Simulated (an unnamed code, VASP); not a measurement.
## SnS2 (1T-SnS2 4 layers, AA): VASP beside the unnamed code

Wanted: the spread between two codes on one cell, functional and k mesh. The cell is taken from a series of runs on this material, whose earlier steps may have relaxed, scaled, displaced or heated it; both programs get it as it stands.

Method: plane waves, with VASP 6.6.1 beside it; PBE, spin-orbit coupling, in the unnamed code.

## (1) Starting point

The cell holds 12 atoms: 8 S and 4 Sn. Cell: a = 3.624 Å, b = 3.624 Å, c = 37.688 Å, α = 90.0°, β = 90.0°, γ = 120.0°. Vacuum lies along c.

## (2) the unnamed code: single point, PBE, spin-orbit coupling

The unnamed code runs on its fully relativistic PAW (standard-fr) files.

With cell and atoms fixed, the geometry can't cause a difference; cores, projectors, grids and the points listed under the comparison can.

Contents of input.yaml:

```yaml
crystal:
  lattice:
    - [3.6241024595, 0.0, 0.0]
    - [-1.8120512297, 3.1385647958, 0.0]
    - [0.0, 0.0, 37.6880243986]
  atoms:
    - { symbol: S, position: [0.6666666667, 0.3333333333, 0.2388026474] }
    - { symbol: Sn, position: [0.0, 0.0, 0.2780118141] }
    - { symbol: S, position: [0.3333333333, 0.6666666667, 0.3171915584] }
    - { symbol: S, position: [0.6666666667, 0.3333333333, 0.3868085451] }
    - { symbol: Sn, position: [0.0, 0.0, 0.4259432977] }
    - { symbol: S, position: [0.3333333333, 0.6666666667, 0.4650742699] }
    - { symbol: S, position: [0.6666666667, 0.3333333333, 0.5349257301] }
    - { symbol: Sn, position: [0.0, 0.0, 0.5740567023] }
    - { symbol: S, position: [0.3333333333, 0.6666666667, 0.6131914549] }
    - { symbol: S, position: [0.6666666667, 0.3333333333, 0.6828084416] }
    - { symbol: Sn, position: [0.0, 0.0, 0.7219881859] }
    - { symbol: S, position: [0.3333333333, 0.6666666667, 0.7611973526] }
kpoints:
  mp_grid: { grid: [12, 12, 1] }
  band_path:
    path: [[0, 0, 0], [0.5, 0, 0], [0.33333333, 0.33333333, 0], [0, 0, 0]]
    npoints: 16
hamiltonian:
  xc: pbe
  pseudopotentials: { kind: paw_fr }
magnetization:
  noncollinear: true
  spin_orbit: true
scf:
  occupations: { method: fermi_dirac, width: 0.02585 }
  convergence: { dr2_threshold: 1.0e-09 }
efield:
  axis: 3
  dipole_correction: true
  ramp_position: 0.97
  ramp_width: 0.06
  amplitude: 0
output:
  write_potential: true
  write_density: true
  volumetric_format: npy
```

The run is started by

```sh
dft run input.yaml --threads 4 --pin off --max-ram 12288MiB --backend cpu --events-out ev --progress --plain --runs-dir out
```

Numbers of over 12 decimals in the logs are rounded to 6 here.

Output:

```text
Engine: dft, aarch64-unknown-linux-gnu
Pseudopotentials: kind: paw_fr
Pseudopotential: S, paw_fr, valence charge 6, recommended cutoff 420 eV (normal), S.paw#standard-fr
Pseudopotential: Sn, paw_fr, valence charge 14, recommended cutoff 420 eV (normal), Sn.paw#standard-fr
Functional definition: PBE
  parameter kappa = 0.804
  parameter beta = 0.066725
  exchange = pbe_x(kappa = kappa, mu = beta*pi^2/3)
  correlation = pbe_c(beta = beta)
non-collinear run that drives no moment, with spin-orbit: no starting moment large enough to seed its density (crystal.atoms[].spin), no starting occupations that ask for one, no magnetisation constraint and no magnetic field, so the semilocal B_xc is pinned to zero
Crystal: 12 atoms, lattice volume = 428.682 Å³
Basis set: ecut = 420 eV, 8273 PW (Γ)
Bands: 128, of which v1, the nominal top of the filled ones, is band 104 counted from 1 (103 counted from 0)
Symmetry: 6 space group operations + 6 with time reversal
k-points: 19 of 144 (time reversal used)
Projection manifold: j_resolved (fully-relativistic pseudo-atomic orbitals)
Non-local potential: S, projectors of the file, l = 0: 2, l = 1: 4, l = 2: 4
Non-local potential: Sn, projectors of the file, l = 0: 2, l = 1: 4, l = 2: 4, l = 3: 4
PAW form: soft (Blöchl's): semilocal exchange-correlation on the pseudo side does not see the compensation charge
PAW one-centre angular grid: S, 110 points (default); XC on 64 Gauss nodes
PAW one-centre angular grid: Sn, 590 points (default); XC on 64 Gauss nodes
Initial density: superposition of atomic densities (neutral atoms: chi_scale 0, normalization atom)
Initial wavefunctions: pseudopotential atomic-orbital guess
Functional: x = pbe(κ = 0.804, μ = 0.219515), c = pbe(β = 0.066725)
SCF iter   1: F=—  HF=-31327.934245 eV  |F-HF|=—  |Δ(HF+E_count)|=         —  Δρ=3.39e-2  dr2=6.92e0  dr2_m=0.00e0 (ungated)  ethr=3.10e-3  |M|=0.00e0 ∫|m|=0.00e0 μB  |m|>n=0.0e0 m-floor=0.0e0 τ_xc=0.0e0  β_m=0.30  p=0.000 e·Å  D=1.59e-14 V/Å  ΔV_dip=-0.00 eV  dr2_dipole=8.58e-7  V_vac-E_F(+/−)=6.35/6.35 eV  ⟨swp⟩=7.9  Hψ=12516  notcnv=0  defer=103
efield: sawtooth ramp at fractional position 0.9700 (set: `efield.ramp_position`, or a place that a band, a saddle search or an elastic batch's reference lends), width 0.0600; the density the first Hamiltonian is built on has a dipole p = 0.000 e·Å; the dipole correction subtracts the counter field D = 1.59e-14 V/Å, which shifts the + side's vacuum level by -0.00 eV against the − side's; the planar-averaged density in the ramp window peaks in size at 3.0e-8 e/Å³
preconditioner: auto → Resta (q_TF=auto, 2.155 Å⁻¹)  ε∞=2.4  [insulator: Δε(μ)=1.821 eV  Ē_g=15.253 eV  σ=0.026 eV  W_gap=1.00  n_scr=78 (ndim 8)  ℏωp=18.3 eV  f_vac=0.394  D(μ)=0.00/eV (n_scr^D=0)  ε∞_Penn≈2.4  vacuum switching on, ρ_ref=1.7e-2 e/Å³]
spin=Noncollinear: Resta preconditioning applied to the charge; magnetization (m_x, m_y, m_z) channels mix plain (no charge-response kernel on spin).
SCF iter   2: F=—  HF=-31326.424046 eV  |F-HF|=—  |Δ(HF+E_count)|=    1.51e0  Δρ=2.14e-2  dr2=2.05e0  dr2_m=0.00e0 (ungated)  ethr=3.10e-3  |M|=0.00e0 ∫|m|=0.00e0 μB  |m|>n=0.0e0 m-floor=0.0e0 τ_xc=0.0e0  β_m=0.47  p=0.000 e·Å  D=1.09e-4 V/Å  ΔV_dip=-0.00 eV  dr2_dipole=1.10e-6  V_vac-E_F(+/−)=6.21/6.22 eV  ⟨swp⟩=2.8  Hψ=3984  notcnv=0  defer=304
SCF iter   3: F=—  HF=-31325.964808 eV  |F-HF|=—  |Δ(HF+E_count)|=   4.59e-1  Δρ=6.89e-3  dr2=1.14e-1  dr2_m=0.00e0 (ungated)  ethr=1.97e-3  |M|=0.00e0 ∫|m|=0.00e0 μB  |m|>n=0.0e0 m-floor=0.0e0 τ_xc=0.0e0  β_m=0.62  p=-0.001 e·Å  D=-3.55e-4 V/Å  ΔV_dip=0.01 eV  dr2_dipole=1.74e-5  V_vac-E_F(+/−)=5.83/5.82 eV  ⟨swp⟩=2.2  Hψ=3458  notcnv=0  defer=304
SCF iter   4: F=—  HF=-31325.977540 eV  |F-HF|=—  |Δ(HF+E_count)|=   1.27e-2  Δρ=1.53e-3  dr2=3.63e-2  dr2_m=0.00e0 (ungated)  ethr=1.09e-4  |M|=0.00e0 ∫|m|=0.00e0 μB  |m|>n=0.0e0 m-floor=0.0e0 τ_xc=0.0e0  β_m=0.61  p=0.003 e·Å  D=1.21e-3 V/Å  ΔV_dip=-0.05 eV  dr2_dipole=2.10e-4  V_vac-E_F(+/−)=5.89/5.93 eV  ⟨swp⟩=2.8  Hψ=4531  notcnv=0  defer=308
SCF iter   5: F=—  HF=-31325.978234 eV  |F-HF|=—  |Δ(HF+E_count)|=   6.94e-4  Δρ=8.89e-4  dr2=2.48e-2  dr2_m=0.00e0 (ungated)  ethr=3.49e-5  |M|=0.00e0 ∫|m|=0.00e0 μB  |m|>n=0.0e0 m-floor=0.0e0 τ_xc=0.0e0  β_m=0.51  p=-0.003 e·Å  D=-1.24e-3 V/Å  ΔV_dip=0.05 eV  dr2_dipole=2.36e-4  V_vac-E_F(+/−)=5.69/5.65 eV  ⟨swp⟩=2.3  Hψ=2876  notcnv=0  defer=308
SCF iter   6: F=—  HF=-31325.976711 eV  |F-HF|=—  |Δ(HF+E_count)|=   1.52e-3  Δρ=4.21e-4  dr2=4.38e-3  dr2_m=0.00e0 (ungated)  ethr=2.38e-5  |M|=0.00e0 ∫|m|=0.00e0 μB  |m|>n=0.0e0 m-floor=0.0e0 τ_xc=0.0e0  β_m=0.62  p=-0.000 e·Å  D=-1.89e-4 V/Å  ΔV_dip=0.01 eV  dr2_dipole=6.59e-6  V_vac-E_F(+/−)=5.73/5.72 eV  ⟨swp⟩=2.0  Hψ=2322  notcnv=0  defer=308
[...]
SCF converged after 14 iterations
Magnetization: |M| = 0.0000 μB,  M = (+0.0000, +0.0000, +0.0000) μB
Absolute magnetization: 0.0000 μB (∫|m|)
  site 0: m = (+0.0000, +0.0000, +0.0000) μB, |m| = 0.0000 μB  (R = 1.06 Å)
  site 1: m = (+0.0000, +0.0000, +0.0000) μB, |m| = 0.0000 μB  (R = 1.06 Å)
  site 2: m = (+0.0000, +0.0000, +0.0000) μB, |m| = 0.0000 μB  (R = 1.06 Å)
  site 3: m = (+0.0000, +0.0000, +0.0000) μB, |m| = 0.0000 μB  (R = 1.06 Å)
  site 4: m = (+0.0000, +0.0000, +0.0000) μB, |m| = 0.0000 μB  (R = 1.06 Å)
  site 5: m = (+0.0000, +0.0000, +0.0000) μB, |m| = 0.0000 μB  (R = 1.06 Å)
  site 6: m = (+0.0000, +0.0000, +0.0000) μB, |m| = 0.0000 μB  (R = 1.06 Å)
  site 7: m = (+0.0000, +0.0000, +0.0000) μB, |m| = 0.0000 μB  (R = 1.06 Å)
  site 8: m = (+0.0000, +0.0000, +0.0000) μB, |m| = 0.0000 μB  (R = 1.06 Å)
  site 9: m = (+0.0000, +0.0000, +0.0000) μB, |m| = 0.0000 μB  (R = 1.06 Å)
  site 10: m = (+0.0000, +0.0000, +0.0000) μB, |m| = 0.0000 μB  (R = 1.06 Å)
  site 11: m = (+0.0000, +0.0000, +0.0000) μB, |m| = 0.0000 μB  (R = 1.06 Å)
Free energy (F): -31325.976770 eV
Harris-Foulkes:  -31325.976770 eV  (|F-HF|=1.38e-10)
Internal energy: -31325.976770 eV  (E = F + TS)
E sigma→0 (E₀):  -31325.976770 eV
Fermi energy:    2.539773 eV
Dipole field:    D = 0.000004 V/Å  (p = 0.000009 e·Å, saw-weighted, corrected)
Work function:   Φ+ = 5.7651 eV   Φ− = 5.7653 eV
Levels:          The Fermi level and band energies are counted from a zero that moves with the ramp; work functions are not
--- Per-component energies (eV) ---
  E_band       = -976.754515
  E_kinetic    = 1609.247984
  E_local      = -100029.079087  (includes V_loc(G=0)·N_el)
  E_nonlocal   = 109.590024
  E_hartree    = 49956.708251
  E_xc         = -2302.618901
  E_vxc        = -1079.097270  (∫ρ·V_xc dr)
  E_paw        = -21382.523176  (= ΣΔE_a)
  E_vpaw       = -1500.831963  (= ΣTr[D̂ρ^β])
  E_aug_tail   = 0.000010  (compensation charges beyond the density's cutoff)
  E_efield     = 0.000000  (sawtooth field / dipole correction)
  E_vefield    = 0.000000  (∫n·V_field dr)
  E_ewald      = 40712.698125
  E_smearing   = -0.000000  (= −TS)
  E_closure    = 0.000000  (closes the sum)
  Σ components = -31325.976770   (vs F -31325.976770, Δ=0.00e0)
--- Band table (eV; the first three rows and the last of 19) ---
  k-point 0: bands = [... 100 lower, 1.5643, 1.5643, 1.7343, 1.7343, 3.8545, 3.8545, 4.2228, 4.2228, ... 20 higher]
  k-point 1: bands = [... 100 lower, 1.6213, 1.6213, 1.8260, 1.8260, 4.2941, 4.2941, 4.5080, 4.5080, ... 20 higher]
  k-point 2: bands = [... 100 lower, 1.6679, 1.6679, 1.8304, 1.8304, 4.4031, 4.4031, 4.5634, 4.5634, ... 20 higher]
  k-point 18: bands = [... 100 lower, 1.4421, 1.4421, 1.4571, 1.4571, 3.6318, 3.6318, 4.0103, 4.0103, ... 20 higher]
```

It took 7.5 min on 4 threads of Arm Neoverse V1, shared host; peak memory 4.7 GiB.

In the SCF lines HF is the Harris–Foulkes energy and dr2 the Hartree energy of the density residual, in eV; the loop may stop once dr2 is under the threshold and the program's other checks hold. Hψ counts applications of the Hamiltonian.

(Part 1 of 2 ends here.)

[Lines on the potential files, build, host, timing and source positions are cut from VASP's logs without a mark.]

[Logs are printed without paths, hosts, clocks, repeated set-up lines and the standing remarks that a program may print on its own settings, such as how far it seeks lower states.]

[Hosts, paths, dates, database ids (printed as entryN), source tags and the programs' standing remarks are cut or masked in the printed files.]

[VASP runs that did not converge can be left out without a line of their own.]
